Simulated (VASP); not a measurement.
VASP runs on NaH (rock salt) share one base input (PBE GGA, plane waves, VASP's PBE PAW potentials (set 64)) and change the settings named in each case.

**INCAR**
```
ALGO=Normal
LWAVE=.False.
LCHARG=.False.
LASPH=.True.   # aspherical one-centre terms
LREAL=.False.
ISIF=2   # forces and stress, cell fixed
ISMEAR=0
PREC=Accurate
SYSTEM=NaH
NELM=100
SIGMA=0.05
EDIFF=1E-6   # SCF stop (eV)
ENCUT=400
GGA=PE   # PBE
```

### KPOINTS
```
Automatic mesh
0
Gamma
8 8 8
0 0 0
```

POSCAR:
```
NaH
1
    0.0000000000     2.4888000000     2.4888000000
    2.4888000000     0.0000000000     2.4888000000
    2.4888000000     2.4888000000     0.0000000000
Na H
1 1
Direct
  0.0000000000   0.0000000000   0.0000000000
  0.5000000000   0.5000000000   0.5000000000
```

POTCAR, in this order: Na_pv H (PBE.64 set). Program: vasp_std.

```csv
change,electronic steps
base run,12
NBANDS = 5,12
NBANDS = 6,12
NBANDS = 12,12
NBANDS = 16,12
```

The compound is NaH in the rock salt structure. The cell was not relaxed at this level.
